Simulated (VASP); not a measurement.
# Ti7Cu5Ni4Ag4 in VASP: notebook, part 2 of 2

VASP 6.6.1. Earlier steps stand in the parts before.

## Step 4: Single point, PBE

This run uses another cell than the first one, of 14.52 Å³/atom.

File INCAR:

```
PREC = Accurate ; ENCUT = 400
EDIFF = 1E-6 ; ISMEAR = -1
SIGMA = 0.0801 ; LREAL = Auto
LASPH = True ; NELM = 120
ALGO = Normal ; ISIF = 2
LWAVE = False ; LCHARG = True
GGA = PE ; LELF = True
LVHAR = True ; ISYM = -1
NBANDS = 128 ; GGA_COMPAT = False
```

File KPOINTS:

```
explicit points
1
Reciprocal
  0.25000000   0.25000000   0.25000000 1
```

File POSCAR:

```
Ti7Cu5Ni4Ag4
1.0
    6.7185500000      0.1110650000      0.1315620000
    0.1110650000      6.6664200000      0.2049450000
    0.1315620000      0.2049450000      6.4951710000
Ti Cu Ni Ag
7 5 4 4
Direct
    0.6301261133      0.1623744476     -0.0425344433
    0.9048073447      0.8395876490      0.8728569957
    0.3668936663      0.8439282004      0.1420826134
    0.0456489331      0.6468223343      0.2200866354
    0.2076123344      0.6517403560      0.8163877716
    0.2122131377      0.1163316856      0.8306505276
    0.8206281165      0.1556436884      0.5874295116
    0.5668189835      0.9112909682      0.7277997197
    0.6960118669      0.4363653793      0.3042257677
    0.4367034752      0.0876744429      0.4036979132
    0.5023954117      0.3909156719      0.6196413678
   -0.0011896642      0.1619743492      0.1869091178
    0.9399724231      0.3928217972      0.9080625414
    0.3967811668      0.7268141591      0.4810756712
    0.8021357933      0.6139662429      0.5816679960
    0.0998260385      0.9312212961      0.4446244045
    0.5821564130      0.5929306318      0.9233607814
    0.7274884545      0.9048899147      0.2694687331
    0.3281852793      0.4127281318      0.1343483830
    0.1534835812      0.3569958298      0.5001303095
```

Potentials or basis: VASP PAW PBE potentials, release 64 (Ti_sv, Cu, Ni, Ag).

Run with:

```sh
$ cat potpaw_PBE.64/Ti_sv/POTCAR potpaw_PBE.64/Cu/POTCAR potpaw_PBE.64/Ni/POTCAR potpaw_PBE.64/Ag/POTCAR > POTCAR
$ mpirun -np 1 vasp_std > vasp.out
```

OUTCAR:

```text
PREC = Accurate
   ENCUT = 400
   EDIFF = 1E-6
   ISMEAR = -1
   LREAL = Auto
   LASPH = True
   NELM = 120
   ISIF = 2
   GGA = PE
   ISYM = -1

 ion  position               nearest neighbor table
   1  0.630  0.162  0.957-   8 2.37  13 2.63  18 2.66   7 2.68  11 2.74  19 2.84   2 2.85  17 2.87

   2  0.905  0.840  0.873-   5 2.38   8 2.51  15 2.62   4 2.71  17 2.76   7 2.78   6 2.81  18 2.85
                             1 2.85  13 2.98
   3  0.367  0.844  0.142-  14 2.31  10 2.49   4 2.58  17 2.62  18 2.64  16 2.69   5 2.81   6 2.84
                            19 2.90
[... 312 lines left out ...]
  Total       12.9142743      6.7738322     11.6968339     -1.0477386     -3.8392848     -0.2818466
  in kB       71.2404344     37.3672371     64.5245336     -5.7797558    -21.1790696     -1.5547817
  external PRESSURE =      57.7107351 kB  Pullay stress =       0.0000000 kB

 VOLUME and BASIS-vectors are now :
 -----------------------------------------------------------------------------
  energy-cutoff  :      400.00
  volume of cell :      290.44
      direct lattice vectors                 reciprocal lattice vectors
     6.718550000  0.111065000  0.131562000     0.148938762 -0.002390948 -0.002941365
     0.111065000  6.666420000  0.204945000    -0.002390948  0.150189586 -0.004690569
     0.131562000  0.204945000  6.495171000    -0.002941365 -0.004690569  0.154168117

 POSITION                                       TOTAL-FORCE (eV/Angst)
 -----------------------------------------------------------------------------------
      4.37753      1.34867      6.33508         0.171811      1.236102      1.119065
      6.28708      5.87642      5.96046         0.024603      0.542060     -0.100882
      2.57742      5.69585      1.14408        -0.518045      1.460694     -0.221966
      0.40749      4.36217      1.56807        -2.095513      0.364601      0.836504
      1.57464      4.53515      5.46346        -0.234670     -0.078785     -1.973978
      1.54797      0.96932      5.44698        -0.058986     -0.109716      0.158344
[... 12 lines left out ...]
      2.26844      2.81540      1.00038        -0.219399     -2.665473      0.853174
      1.13664      2.49943      3.34179        -0.767273      0.549005      0.660747
 -----------------------------------------------------------------------------------
    total drift:                                0.001587      0.000188      0.002177

  FREE ENERGIE OF THE ION-ELECTRON SYSTEM (eV)
  ---------------------------------------------------
  free  energy   TOTEN  =      -103.2567471373 eV

  energy  without entropy=     -102.9095101472  energy(sigma->0) =     -103.08312864
```

OSZICAR:

```text
N       E                     dE             d eps       ncg     rms          rms(c)
DAV:   1     0.268851981031E+04    0.26885E+04   -0.84628E+04   256   0.202E+03
DAV:   2     0.351018597790E+03   -0.23375E+04   -0.22787E+04   256   0.610E+02
DAV:   3    -0.404842766863E+02   -0.39150E+03   -0.36721E+03   272   0.246E+02
[... 19 lines left out ...]
DAV:  23    -0.103256761848E+03   -0.20779E-04   -0.29444E-04   416   0.146E-01    0.457E-02
DAV:  24    -0.103256746769E+03    0.15079E-04   -0.79998E-05   432   0.720E-02    0.231E-02
DAV:  25    -0.103256749032E+03   -0.22627E-05   -0.28810E-05   416   0.579E-02    0.196E-02
DAV:  26    -0.103256747633E+03    0.13987E-05   -0.11173E-05   304   0.290E-02    0.126E-02
DAV:  27    -0.103256747137E+03    0.49588E-06   -0.19089E-06   192   0.253E-02
   1 F= -.10325675E+03 E0= -.10308313E+03  d E =-.347237E+00
```

Wall time 3.8 min (1 thread of Intel Xeon 6975P-C (Granite Rapids), shared host); peak memory 0.31 GiB.

Results:

| Property | Result |
| --- | --- |
| Free energy | -103.2567 eV |
| Pressure | 5.8 GPa |
| Largest force | 2.807 eV/Å |
| Band gap on the k mesh | zero (an odd number of electrons rules out a gap without spin polarisation) |

Forces in eV/Å, atoms in the order of the input:
```
Ti   0.172  1.236  1.119
Ti   0.025  0.542 -0.101
Ti  -0.518  1.461 -0.222
Ti  -2.096  0.365  0.837
Ti  -0.235 -0.079 -1.974
Ti  -0.059 -0.110  0.158
Ti   0.294  0.463 -0.420
Cu  -1.155 -0.059 -1.259
Cu   0.014 -0.235 -1.228
Cu  -0.496  1.539  0.762
Cu   0.197 -0.572  0.420
Cu   0.227  0.345 -0.537
Ni  -0.083  0.343 -1.032
Ni   0.599 -1.180 -0.020
Ni   0.857  0.402  0.339
Ni  -0.076 -0.735  1.453
Ag   2.439 -0.528 -0.334
Ag   0.881 -1.082  0.527
Ag  -0.219 -2.665  0.853
Ag  -0.767  0.549  0.661
```

Caveat: the atoms stand as in a frame of molecular dynamics.

## Step 5: Single point, PBE

This run uses another cell than the first one, of 14.52 Å³/atom.

File INCAR:

```
  PREC = Accurate
  ENCUT = 400
  EDIFF = 1E-6
  ISMEAR = -1
  SIGMA = 0.0801
  LREAL = Auto
  LASPH = True
  NELM = 120
  ALGO = Normal
  ISIF = 2
  LWAVE = False
  LCHARG = True
  GGA = PE
  LELF = True
  LVHAR = True
  NBANDS = 128
  ISYM = -1
  GGA_COMPAT = False
```

KPOINTS is that of step 4.

File POSCAR:

```
Ti7Cu5Ni4Ag4
1.0
    6.7185500000      0.1110650000      0.1315620000
    0.1110650000      6.6664200000      0.2049450000
    0.1315620000      0.2049450000      6.4951710000
Ti Cu Ni Ag
7 5 4 4
Direct
    0.6639196556      0.1836311539     -0.0288791295
    0.8933080946      0.8821498105      0.8859771987
    0.3557320809      0.8407538605      0.1470553856
    0.0030223351      0.6257676319      0.2155820729
    0.1719375217      0.6494964756      0.8014611933
    0.2245715116      0.1030069385      0.8064380700
    0.8260264701      0.1487623584      0.5476396548
    0.5453173105      0.9254490141      0.6769841496
    0.6827415111      0.4308239976      0.2983122288
    0.4113608606      0.1151247119      0.4093367686
    0.5080697438      0.3432461584      0.6405678533
    0.0142465488      0.1652698007      0.1987060042
    0.9451624760      0.3768843135      0.8702208115
    0.3778076586      0.7058081610      0.4730984011
    0.8676843936      0.6457760914      0.5784185089
    0.0760320164      0.9017636192      0.4797944705
    0.6100297180      0.5880173730      0.8907183583
    0.7222901646      0.8924880366      0.2914232898
    0.3275575233      0.3896773633      0.1161572882
    0.1371867728      0.3781527161      0.5206007548
```

Run with:

```sh
$ cat potpaw_PBE.64/Ti_sv/POTCAR potpaw_PBE.64/Cu/POTCAR potpaw_PBE.64/Ni/POTCAR potpaw_PBE.64/Ag/POTCAR > POTCAR
$ mpirun -np 1 vasp_std > vasp.out
```

It took 3.3 min on 1 thread of Intel Xeon 6975P-C (Granite Rapids), shared host; peak memory 0.31 GiB.

It converged, with:

```yaml
Free_energy: -104.4685 eV
Pressure: 4.6 GPa
Largest_force: 1.648 eV/Å
Band_gap_on_the_k_mesh: zero (an odd number of electrons rules out a gap without spin polarisation)
```

Forces on the atoms (eV/Å):
```
Ti  -0.666 -0.578  0.494
Ti   0.090  0.122  0.452
Ti  -0.386  0.564 -0.866
Ti   0.196 -0.386 -0.287
Ti   0.782  0.703 -0.203
Ti  -0.206 -0.066  0.527
Ti  -0.043  0.626  1.065
Cu   0.192 -0.616  1.293
Cu  -0.352  0.252 -0.205
Cu  -0.533 -0.214 -1.131
Cu   0.043  0.907  0.218
Cu   0.166 -0.164 -0.848
Ni   0.234 -0.565  0.102
Ni   1.072 -0.987  0.089
Ni  -1.408 -0.636  0.575
Ni   0.920  0.852 -0.193
Ag  -0.005  0.781  0.309
Ag  -0.530 -0.296 -0.567
Ag  -0.284 -0.370  0.280
Ag   0.718  0.072 -1.103
```

Stress tensor (GPa, compression positive):
```
 4.38 -0.36  0.81
-0.36  4.61 -1.09
 0.81 -1.09  4.72
```

Levels at points of the mesh, in eV from the Fermi level:
```
           k point  band 109  band 110  band 111  band 112  band 113  band 114
(0.25, 0.25, 0.25)     -0.37     -0.21     -0.11      0.01      0.10      0.20
```

Caveat: the atoms stand as in a frame of molecular dynamics.

## Step 6: Summary

```csv
cell,k mesh,cutoff (eV),smearing,gap on the mesh (eV),pressure (GPa),largest force (eV/Å)
"a = 6.916, b = 6.265, c = 6.751 Å, angles 91.4, 89.2, 90.9°, 20 atoms, atomic positions A","2 × 2 × 2, shifted",520,gaussian 0.1 eV,none,0.1,0.05
"a = 6.721, b = 6.670, c = 6.500 Å, angles 86.4, 87.7, 88.1°, 20 atoms, atomic positions B","1 × 1 × 1, shifted",400,fermi-dirac 0.0801 eV,none,7.0,2.81
"a = 6.721, b = 6.670, c = 6.500 Å, angles 86.4, 87.7, 88.1°, 20 atoms, atomic positions C","1 × 1 × 1, shifted",400,fermi-dirac 0.0801 eV,none,5.8,2.81
"a = 6.721, b = 6.670, c = 6.500 Å, angles 86.4, 87.7, 88.1°, 20 atoms, atomic positions D","1 × 1 × 1, shifted",400,fermi-dirac 0.0801 eV,none,4.6,1.65
```

Alike in all rows: task single point; level PBE; potentials or basis VASP PAW PBE potentials, release 64 (Ti_sv, Cu, Ni, Ag); no spin polarisation.

Caveats: some runs use coarse meshes; the atoms stand as in a frame of molecular dynamics (at least some runs).

Absolute energies hang on the potentials; compare differences alone.
